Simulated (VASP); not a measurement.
# SrOs (Pm-3m) in VASP: single point with PBE

Aim: the single point of SrOs with PBE.

All numbers are computed with VASP 6.6.1; they aren't measurements. Logs are shortened: lines on timing, memory, paths and dates and some standing lists are left out, and cuts for length are marked.

### 1 Starting point

The structure is cubic, space group Pm-3m (No. 221). Conventional cell: a = 4.034 Å, b = 4.034 Å, c = 4.034 Å, α = 90.00°, β = 90.00°, γ = 90.00°. Os (site symmetry m-3m) has 8 Sr at 3.49 Å as nearest neighbours. Around Sr (site symmetry m-3m) lie 8 Os at 3.49 Å.

The cell was built by a generator and needn't be a form met in nature.

### 2 Single point, PBE

INCAR

```
ALGO     = Normal         # electronic algorithm
EDIFF    = 1E-6           # SCF threshold, eV
ENCUT    = 520            # plane-wave cutoff, eV
GGA      = PE             # functional
ISIF     = 2              # what is computed and relaxed
ISMEAR   = 0              # smearing method
LASPH    = True           # aspherical terms in the spheres
LCHARG   = True           # write CHGCAR
LELF     = True           # ELF
LREAL    = False          # projectors in reciprocal space
LVHAR    = True         
LWAVE    = False          # write WAVECAR
NBANDS   = 16             # bands
NELM     = 60             # most SCF steps
PREC     = Accurate       # precision mode
SIGMA    = 0.1            # smearing width, eV
```

KPOINTS

```
k-points
0
Gamma
  4 4 4
```

POSCAR

```
SrOs
1.0
    4.0339813300      0.0000000000      0.0000000000
    0.0000000000      4.0339813300      0.0000000000
    0.0000000000      0.0000000000      4.0339813300
Os Sr
1 1
Direct
    0.0000000000      0.0000000000      0.0000000000
    0.5000000000      0.5000000000      0.5000000000
```

Potentials or basis: VASP PAW PBE potentials, release 64 (Os, Sr_sv).

The run is started by

```sh
$ cat potpaw_PBE.64/Os/POTCAR potpaw_PBE.64/Sr_sv/POTCAR > POTCAR
$ mpirun -np 1 vasp_std > vasp.out
```

OUTCAR:

```text
EDIFF = 1E-6
   ENCUT = 520
   GGA = PE
   ISIF = 2
   ISMEAR = 0
   LASPH = True
   LREAL = False
   NELM = 60
   PREC = Accurate

 ion  position               nearest neighbor table
   1  0.000  0.000  0.000-   2 3.49   2 3.49   2 3.49   2 3.49   2 3.49   2 3.49   2 3.49   2 3.49

   2  0.500  0.500  0.500-   1 3.49   1 3.49   1 3.49   1 3.49   1 3.49   1 3.49   1 3.49   1 3.49

  LATTYP: Found a simple cubic cell.
 ALAT       =     4.0339813300

  Lattice vectors:

 A1 = (   4.0339813300,   0.0000000000,   0.0000000000)
 A2 = (   0.0000000000,   4.0339813300,   0.0000000000)
 A3 = (   0.0000000000,   0.0000000000,   4.0339813300)

Analysis of symmetry for initial positions (statically):
=====================================================================
 Subroutine PRICEL returns:
 Original cell was already a primitive cell.

 Routine SETGRP: Setting up the symmetry group for a
 simple cubic supercell.

 Subroutine GETGRP returns: Found 48 space group operations
 (whereof 48 operations were pure point group operations)
 out of a pool of 48 trial point group operations.

The static configuration has the point symmetry O_h .

Analysis of symmetry for dynamics (positions and initial velocities):
=====================================================================
 Subroutine PRICEL returns:
 Original cell was already a primitive cell.

 Routine SETGRP: Setting up the symmetry group for a
 simple cubic supercell.

 Subroutine GETGRP returns: Found 48 space group operations
 (whereof 48 operations were pure point group operations)
 out of a pool of 48 trial point group operations.

The dynamic configuration has the point symmetry O_h .

 Subroutine INISYM returns: Found 48 space group operations
 (whereof 48 operations are pure point group operations),
 and found     1 'primitive' translations

----------------------------------------------------------------------------------------

                                     Primitive cell

  volume of cell :      65.6450

  direct lattice vectors                    reciprocal lattice vectors
     4.033981330  0.000000000  0.000000000     0.247894058  0.000000000  0.000000000
     0.000000000  4.033981330  0.000000000     0.000000000  0.247894058  0.000000000
     0.000000000  0.000000000  4.033981330     0.000000000  0.000000000  0.247894058

  length of vectors
     4.033981330  4.033981330  4.033981330     0.247894058  0.247894058  0.247894058

  position of ions in fractional coordinates (direct lattice)
     0.000000000  0.000000000  0.000000000
     0.500000000  0.500000000  0.500000000

  ion indices of the primitive-cell ions
   primitive index   ion index
                 1           1
                 2           2

----------------------------------------------------------------------------------------

 KPOINTS: k-points

Automatic generation of k-mesh.
 Grid dimensions read from file:
 generate k-points for:    4    4    4

 Generating k-lattice:

  Cartesian coordinates                     Fractional coordinates (reciprocal lattice)
     0.061973514  0.000000000  0.000000000     0.250000000  0.000000000  0.000000000
     0.000000000  0.061973514  0.000000000     0.000000000  0.250000000  0.000000000
     0.000000000  0.000000000  0.061973514     0.000000000  0.000000000  0.250000000

  Length of vectors
     0.061973514  0.061973514  0.061973514

  Shift w.r.t. Gamma in fractional coordinates (k-lattice)
     0.000000000  0.000000000  0.000000000

 Subroutine IBZKPT returns following result:
 ===========================================

 Found     10 irreducible k-points:

 Following reciprocal coordinates:
            Coordinates               Weight
  0.000000  0.000000  0.000000      1.000000
  0.250000  0.000000  0.000000      6.000000
  0.500000  0.000000  0.000000      3.000000
  0.250000  0.250000  0.000000     12.000000
  0.500000  0.250000  0.000000     12.000000
  0.500000  0.500000  0.000000      3.000000
  0.250000  0.250000  0.250000      8.000000
  0.500000  0.250000  0.250000     12.000000
  0.500000  0.500000  0.250000      6.000000
  0.500000  0.500000  0.500000      1.000000
   k-points           NKPTS =     10   k-points in BZ     NKDIM =     10   number of bands    NBANDS=     16
   number of dos      NEDOS =    301   number of ions     NIONS =      2
   total plane-waves  NPLWV =  27000
   dimension x,y,z NGX =    30 NGY =   30 NGZ =   30
   dimension x,y,z NGXF=    60 NGYF=   60 NGZF=   60
   ions per type =               1   1
   NGX,Y,Z   is equivalent  to a cutoff of  12.36, 12.36, 12.36 a.u.
   NGXF,Y,Z  is equivalent  to a cutoff of  24.73, 24.73, 24.73 a.u.
 SYSTEM =  unknown system
   PREC   = accura    normal or accurate (medium, high low for compatibility)
   ISTART =      0    job   : 0-new  1-cont  2-samecut
   ICHARG =      2    charge: 1-file 2-atom 10-const
   ISPIN  =      1    spin polarized calculation?
   LNONCOLLINEAR =      F non collinear calculations
   LSORBIT =      F    spin-orbit coupling
   LASPH  =      T    aspherical Exc in radial PAW
   ENCUT  =  520.0 eV  38.22 Ry    6.18 a.u.   7.50  7.50  7.50*2*pi/ulx,y,z
   NELM   =     60;   NELMIN=  2; NELMDL= -5     # of ELM steps
   EDIFF  = 0.1E-05   stopping-criterion for ELM
   LREAL  =      F    real-space projection
[... 7 lines left out ...]
   TEBEG  =    0.0;   TEEND  =   0.0 temperature during run
   PSTRESS=    0.0 pullay stress
   NELECT =      18.0000    total number of electrons
   NUPDOWN=      -1.0000    fix difference up-down
   EMIN   =  10.00;   EMAX   =-10.00  energy-range for DOS
   EFERMI =   0.00;   METHOD = LEGACY
   ISMEAR =     0;   SIGMA  =   0.10  broadening in eV -4-tet -1-fermi 0-gaus
   EFERMI_NEDOS =   21; number of points for ismear=-14 and -15
   IALGO  =     38    algorithm
   IMIX   =      4    mixing-type and parameters
     AMIX     =   0.40;   BMIX     =  1.00
     AMIX_MAG =   1.60;   BMIX_MAG =  1.00
  volume/ion in A,a.u.               =      32.82       221.50
  Fermi-wavevector in a.u.,A,eV,Ry     =   1.063568  2.009851 15.390586  1.131176
  Thomas-Fermi vector in A             =   2.199057
   LORBIT       =      0    0 simple, 1 ext, 2 COOP (PROOUT), +10 PAW based schemes
   GGA     = PE    functional components
   LHFCALC =     F    Hartree Fock is set to
   AEXX    =    0.0000 exact exchange contribution
   IVDW    =     0    specifies the selected vdW correction
   LEPSILON=     F    determine dielectric tensor
   LRPA    =     F    only Hartree local field effects (RPA)
 non-spin polarized calculation
 Gauss-broadening in eV      SIGMA  =   0.10
  energy-cutoff  :      520.00
  volume of cell :       65.64
 maximum number of plane-waves:      1800
   NGX = 15   NGY = 15   NGZ = 15

 number of electron      17.9999999 magnetization

 Free energy of the ion-electron system (eV)
  ---------------------------------------------------
  ext. energy  EPLUGINS =         0.00000000
  ---------------------------------------------------
  free energy    TOTEN  =        -9.55755291 eV

  energy without entropy =       -9.53572459  energy(sigma->0) =       -9.54663875

 E-fermi :   1.7196     XC(G=0):  -9.2183

 val. band max:        1.7121075034   @ k =   0.2500   0.2500   0.0000
 cond. band min:       1.7693908925   @ k =   0.0000   0.0000   0.0000
 fundamental gap:      0.0572833891
 Fermi energy:         1.7196361961

 k-point     1 :       0.0000    0.0000    0.0000
  band No.  band energies     occupation
      1     -32.8583      2.00000
      2     -14.7894      2.00000
      3     -14.7894      2.00000
      4     -14.7894      2.00000
      5      -2.5336      2.00000
      6       0.4519      2.00000
[... 8 lines left out ...]
     15       7.9413      0.00000
     16       8.6530      0.00000

 k-point     2 :       0.2500    0.0000    0.0000
  band No.  band energies     occupation
      1     -32.8528      2.00000
      2     -14.8966      2.00000
      3     -14.7820      2.00000
      4     -14.7820      2.00000
      5      -1.8032      2.00000
      6       0.6560      2.00000
[... 8 lines left out ...]
     15       7.5289      0.00000
     16       8.4061      0.00000

 k-point     3 :       0.5000    0.0000    0.0000
  band No.  band energies     occupation
      1     -32.8473      2.00000
      2     -15.0005      2.00000
      3     -14.7747      2.00000
      4     -14.7747      2.00000
      5      -0.5764      2.00000
      6       0.8983      2.00000
[... 8 lines left out ...]
     15       8.1636      0.00000
     16       9.1250      0.00000

 k-point     4 :       0.2500    0.2500    0.0000
  band No.  band energies     occupation
      1     -32.8476      2.00000
      2     -14.8894      2.00000
      3     -14.8764      2.00000
      4     -14.7732      2.00000
      5      -1.2194      2.00000
      6       0.7510      2.00000
[... 8 lines left out ...]
     15       8.2504      0.00000
     16       8.4553      0.00000

 k-point     5 :       0.5000    0.2500    0.0000
  band No.  band energies     occupation
      1     -32.8423      2.00000
      2     -14.9809      2.00000
      3     -14.8692      2.00000
      4     -14.7643      2.00000
      5      -0.3945      2.00000
      6       0.6060      2.00000
[... 8 lines left out ...]
     15       8.1050      0.00000
     16       9.1629      0.00000

 k-point     6 :       0.5000    0.5000    0.0000
  band No.  band energies     occupation
      1     -32.8372      2.00000
      2     -14.9612      2.00000
      3     -14.9612      2.00000
      4     -14.7538      2.00000
      5      -0.3815      2.00000
      6       0.3450      2.00000
[... 8 lines left out ...]
     15       8.0657      0.00000
     16       9.3031      0.00000

 k-point     7 :       0.2500    0.2500    0.2500
  band No.  band energies     occupation
      1     -32.8424      2.00000
      2     -14.8776      2.00000
      3     -14.8680      2.00000
      4     -14.8680      2.00000
      5      -0.6261      2.00000
      6       1.1680      2.00000
[... 8 lines left out ...]
     15       6.7409      0.00000
     16       9.1768      0.00000

 k-point     8 :       0.5000    0.2500    0.2500
  band No.  band energies     occupation
      1     -32.8372      2.00000
      2     -14.9665      2.00000
      3     -14.8595      2.00000
      4     -14.8593      2.00000
      5       0.1403      2.00000
      6       0.7448      2.00000
[... 8 lines left out ...]
     15       7.6746      0.00000
     16       8.7971      0.00000

 k-point     9 :       0.5000    0.5000    0.2500
  band No.  band energies     occupation
      1     -32.8321      2.00000
      2     -14.9521      2.00000
      3     -14.9521      2.00000
      4     -14.8496      2.00000
      5       0.4441      2.00000
      6       0.7013      2.00000
[... 8 lines left out ...]
     15       8.7006      0.00000
     16       8.7006      0.00000

 k-point    10 :       0.5000    0.5000    0.5000
  band No.  band energies     occupation
      1     -32.8270      2.00000
      2     -14.9429      2.00000
      3     -14.9429      2.00000
      4     -14.9429      2.00000
      5       1.0455      2.00000
      6       1.0456      2.00000
[... 8 lines left out ...]
     15       9.4447      0.00000
     16       9.5097      0.00000

------------------------ aborting loop because EDIFF is reached ----------------------------------------

  FORCE on cell =-STRESS in cart. coord.  units (eV):
  Direction    XX          YY          ZZ          XY          YZ          ZX
  --------------------------------------------------------------------------------------
  -------------------------------------------------------------------------------------
  Total       -4.5734778     -4.5734778     -4.5734778     -0.0000000      0.0000000     -0.0000000
  in kB     -111.6234667   -111.6234667   -111.6234667     -0.0000000      0.0000000     -0.0000000
  external PRESSURE =    -111.6234667 kB  Pullay stress =       0.0000000 kB

 VOLUME and BASIS-vectors are now :
 -----------------------------------------------------------------------------
  energy-cutoff  :      520.00
  volume of cell :       65.64
      direct lattice vectors                 reciprocal lattice vectors
     4.033981330  0.000000000  0.000000000     0.247894058  0.000000000  0.000000000
     0.000000000  4.033981330  0.000000000     0.000000000  0.247894058  0.000000000
     0.000000000  0.000000000  4.033981330     0.000000000  0.000000000  0.247894058

 POSITION                                       TOTAL-FORCE (eV/Angst)
 -----------------------------------------------------------------------------------
      0.00000      0.00000      0.00000         0.000000      0.000000      0.000000
      2.01699      2.01699      2.01699         0.000000      0.000000      0.000000
 -----------------------------------------------------------------------------------
    total drift:                                0.000000      0.000000      0.000000

  FREE ENERGIE OF THE ION-ELECTRON SYSTEM (eV)
  ---------------------------------------------------
  free  energy   TOTEN  =        -9.5575529110 eV

  energy  without entropy=       -9.5357245893  energy(sigma->0) =       -9.54663875
```

It took 6.8 s on 1 thread of Intel Xeon 6975P-C (Granite Rapids), shared host; peak memory 0.16 GiB.

What came out:

- Free energy: -9.5576 eV
- Pressure: -11.2 GPa
- Band gap on the k mesh: none (metal or under the smearing width)

Levels at points of the mesh, in eV from the Fermi level:
```tsv
k point	band 7	band 8	band 9	band 10	band 11	band 12
(0.00, 0.00, 0.00)	-1.27	0.05	0.05	0.05	3.98	3.98
(0.50, 0.00, 0.00)	-0.71	-0.16	-0.16	0.21	0.69	3.04
(0.50, 0.50, 0.00)	-0.48	-0.48	0.62	0.70	1.85	1.85
(0.50, 0.50, 0.50)	-0.67	0.65	0.65	1.03	1.03	1.03
```

Caveat: the k mesh is coarse (spacing up to 0.39 Å⁻¹), so the values aren't converged. The run has no spin-orbit coupling, so splittings on Os are missing.
